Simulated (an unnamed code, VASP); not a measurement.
# BiAs in two plane-wave programs, part 2 of 2

Aim: how closely do two programs agree when they are given the same cell, functional and k mesh? The cell is generated by rule, not measured, and may not be a known phase. The cell is taken from a series of runs on this material, whose earlier steps may have relaxed, scaled, displaced or heated it; both programs get it as it stands.

VASP 6.6.1 and the unnamed code.

So far: The starting structure; the unnamed code: relaxation of cell and atoms, PBEsol; VASP: relaxation of cell and atoms, PBEsol.

**3. VASP: relaxation of cell and atoms, PBEsol (continued)**

Level of this step: PBEsol; plane waves and PAW (Bi_d, As); invented cell (VASP).

Numbers of over 12 decimals in the logs are rounded to 6 here.

Parts of OUTCAR (step 3):

```text
ion  position               nearest neighbor table
   1  0.750  0.750  0.000-   6 2.97   8 2.97   7 2.97   5 2.97   6 3.34   8 3.34   5 3.34   7 3.34
                             2 3.55   2 3.55   4 3.70   3 3.70
   2  0.250  0.250  0.000-   5 2.97   7 2.97   6 2.97   8 2.97   7 3.34   5 3.34   6 3.34   8 3.34
                             1 3.55   1 3.55   4 3.70   3 3.70
   3  0.000  0.500  0.000-   5 3.03   8 3.03   7 3.03   6 3.03   5 3.40   8 3.40   6 3.40   7 3.40
                             4 3.55   4 3.55   1 3.70   2 3.70
   4  0.500  0.000  0.000-   6 3.03   7 3.03   5 3.03   8 3.03   6 3.40   7 3.40   5 3.40   8 3.40
                             3 3.55   3 3.55   1 3.70   2 3.70
   5  0.879  0.121  0.417-   2 2.97   1 2.97   3 3.03   4 3.03   2 3.34   1 3.34   3 3.40   4 3.40

  LATTYP: Found a base centered orthorhombic cell.
 ALAT       =     7.1013200000
 B/A-ratio  =     2.0831062394
 C/A-ratio  =     0.5266754632

 Subroutine GETGRP returns: Found  8 space group operations
 (whereof  4 operations were pure point group operations)

The static configuration has the point symmetry C_2h.
 The point group associated with its full space group is D_2h.

 Found     65 irreducible k-points:

   k-points           NKPTS =     65   k-points in BZ     NKDIM =     65   number of bands    NBANDS=     49

   dimension x,y,z NGX =    60 NGY =   60 NGZ =   28
   dimension x,y,z NGXF=   120 NGYF=  120 NGZF=   56

   ENCUT  =  500.0 eV  36.75 Ry    6.06 a.u.  14.96 14.96  6.82*2*pi/ulx,y,z

   NELECT =      80.0000    total number of electrons

 k-points in reciprocal lattice and weights: Automatic mesh
   0.00000000  0.00000000  0.00000000       0.003
   0.16666667 -0.00000000  0.00000000       0.014
   0.33333333  0.00000000  0.00000000       0.014
   0.50000000  0.00000000  0.00000000       0.007
   0.16666667  0.16666667  0.00000000       0.007
   0.33333333  0.16666667  0.00000000       0.014
   0.50000000  0.16666667  0.00000000       0.014
  -0.33333333  0.16666667  0.00000000       0.014
  -0.16666667  0.16666667  0.00000000       0.007
[...]
-0.33333333  0.33333333  0.50000000       0.007
   0.50000000  0.50000000  0.50000000       0.003

 average (electrostatic) potential at core
       1-103.5847       2-103.5847       3-103.6004       4-103.6004       5 -47.2003
       6 -47.2003       7 -47.2003       8 -47.2003

 E-fermi :   7.3438

 k-point     1 :       0.0000    0.0000    0.0000
  band No.  band energies     occupation
    ...
     34       5.3952      2.00000
     35       5.6975      2.00000
     36       6.5525      2.00000
     37       7.0498      2.01814
     38       7.3879      0.52570
     39       7.4781     -0.02110
     40       7.5538     -0.06356
     41       8.0326     -0.00000
     42       8.1488     -0.00000
     43       9.2021     -0.00000
    ...

 k-point     2 :       0.1667   -0.0000    0.0000
  band No.  band energies     occupation
    ...
     35       5.5651      2.00000
     36       5.7928      2.00000
     37       6.7200      2.00000
     38       7.0580      2.02143
     39       7.2725      1.71237
     40       7.5490     -0.06577
     41       8.1356     -0.00000
     42       8.7327     -0.00000
     43       9.3062     -0.00000
     44       9.3778     -0.00000
    ...

 k-point     3 :       0.3333    0.0000    0.0000
  band No.  band energies     occupation
    ...
     35       5.7985      2.00000
     36       5.9739      2.00000
     37       6.7755      2.00000
     38       6.8760      2.00009
     39       7.0550      2.02019
     40       7.4461      0.09312
     41       7.7596     -0.00063
     42       8.9205     -0.00000
     43       9.1297     -0.00000
     44       9.3825     -0.00000
    ...

  Total       -0.0088956      0.0003412     -0.0171957      0.0000000     -0.0000000      0.0000000
  in kB       -0.0724878      0.0027807     -0.1401221      0.0000000     -0.0000000      0.0000000
  external PRESSURE =      -0.0699430 kB  Pullay stress =       0.0000000 kB

  energy-cutoff  :      500.00
  volume of cell :      196.62
      direct lattice vectors                 reciprocal lattice vectors
     3.551593457 -7.400560906 -0.000000000     0.140781879 -0.067562446  0.000000000
     3.551593457  7.400560906  0.000000000     0.140781879  0.067562446 -0.000000000
     0.000000000  0.000000000  3.740288624     0.000000000 -0.000000000  0.267359046

 POSITION                                       TOTAL-FORCE (eV/Angst)
 -----------------------------------------------------------------------------------
      5.32739      0.00000      3.74029         0.000000      0.000000      0.000000
      1.77580      0.00000      3.74029        -0.000000      0.000000      0.000000
      1.77580      3.70028      3.74029         0.000000     -0.000000      0.000000
      1.77580     -3.70028      3.74029         0.000000      0.000000      0.000000
      3.55159     -5.60511      1.55882        -0.000000      0.001003      0.004780
      3.55159      1.79545      2.18147        -0.000000      0.001003     -0.004780
      3.55159      5.60511      2.18147        -0.000000     -0.001003     -0.004780
      3.55159     -1.79545      1.55882        -0.000000     -0.001003      0.004780
 -----------------------------------------------------------------------------------
    total drift:                               -0.002222     -0.000186      0.000001

  FREE ENERGIE OF THE ION-ELECTRON SYSTEM (eV)
  ---------------------------------------------------
  free  energy   TOTEN  =       -36.1021674034 eV

  energy  without entropy=      -36.1022884591  energy(sigma->0) =      -36.10220776

 reached required accuracy - stopping structural energy minimisation

 total charge
# of ion       s       p       d       tot
------------------------------------------
    1        1.563   1.209   9.952  12.723
    2        1.563   1.209   9.952  12.723
    3        1.568   1.180   9.945  12.693
    4        1.568   1.180   9.945  12.693
    5        1.312   1.329   0.029   2.670
    6        1.312   1.329   0.029   2.670
    7        1.312   1.329   0.029   2.670
    8        1.312   1.329   0.029   2.670
--------------------------------------------------
tot         11.511  10.093  39.910  61.514

[... 3 further parts left out ...]
```

The PAW data sets were made with PBE, which is usual practice but a small mismatch for other functionals. The run keeps the 8 symmetry operations of its start, so it cannot find a distortion of lower symmetry.

**4. Side by side**

Known differences besides the potentials themselves: the data sets hold 120 valence electrons in the unnamed code (on its default PAW (the set named soft_2) files) and 80 in VASP; the cutoff is 420 eV in the unnamed code and 500 eV in VASP; the unnamed code makes its cores anew for this functional, VASP keeps those of its PBE data sets; the unnamed code adds a Pulay correction to the stress that steers its cell, VASP none. Total energies have different zeros and are not compared.

The two programs side by side:

| quantity | unnamed code | VASP | difference |
| --- | --- | --- | --- |
| volume (Å³) | 196.44 | 196.62 | -0.09 % |
| edge a after relaxation, in the typed setting (Å) | 8.207 | 8.209 | -0.02 % |
| edge c after relaxation, in the typed setting (Å) | 3.739 | 3.740 | -0.04 % |

**5. What came out**

```yaml
difference_in_volume_relaxation_of_cell_and_atoms_pbesol: -0.090 %
```

In words: The difference in volume is -0.090 % (relaxation of cell and atoms, PBEsol), within the 1.2 % picked in this series as the mark of a large difference, as far as the stopping tolerances let one tell. The data sets hold unlike numbers of valence electrons (120 in the unnamed code and 80 in VASP), so part of the differences may come from the potentials. How closely two codes agree says nothing of how well the functional describes the real material.

What the underlying runs cost (cell relaxation, PBEsol, BiAs, 8 atoms, k-mesh 6×6×8), on shared hosts:

| program | cutoff | hardware | wall time |
| --- | --- | --- | --- |
| VASP | 500 eV | 2 MPI ranks of Intel Xeon Platinum 8259CL at 2.50GHz (Skylake/Cascade Lake) | not given |
| unnamed code | 420 eV | 4 threads of Arm Neoverse V2 | 42 s |

[Lines on the potential files, build, host, timing and source positions are cut from VASP's logs without a mark.]

[Logs are printed without paths, hosts, clocks, repeated set-up lines and the standing remarks that a program may print on its own settings, such as how far it seeks lower states.]

[Hosts, paths, dates, database ids (printed as entryN), source tags and the programs' standing remarks are cut or masked in the printed files.]

[VASP runs that did not converge can be left out without a line of their own.]
